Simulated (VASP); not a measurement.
Data:

```xyz
4
Lattice="2.0903 -3.6205 0.0000 2.0903 3.6205 0.0000 0.0000 0.0000 5.7036" Properties=species:S:1:pos:R:3 pbc="T T T"
Mn     0.0000     0.0000     2.8518
Mn     0.0000     0.0000     0.0000
Sb     2.0903     1.2068     1.4259
Sb     2.0903    -1.2068     4.2777
```
Starting moments (μB, in the order of the record's atoms Mn Mn Sb Sb): -3.4 -3.4 0.1 0.1.

The numbers are results of vdW-DF2, VASP's PBE PAW potentials (set 64) (plane waves; VASP 6.6.1), not measurements. Run with 520 eV cut-off, 8×8×5 Γ-centred mesh, first-order Methfessel-Paxton smearing of 0.10 eV, potentials Mn_pv Sb.

Q: Give the stress tensor in GPa (positive for a compressed cell).

A: 
```
2.60  0.00  0.00
0.00  2.60  0.00
0.00  0.00  2.63
```
The pressure is its mean diagonal, 2.61 GPa.

The compound is MnSb in the NiAs type structure. This cell is one point of a volume scan, at 0.94 of the reference volume.
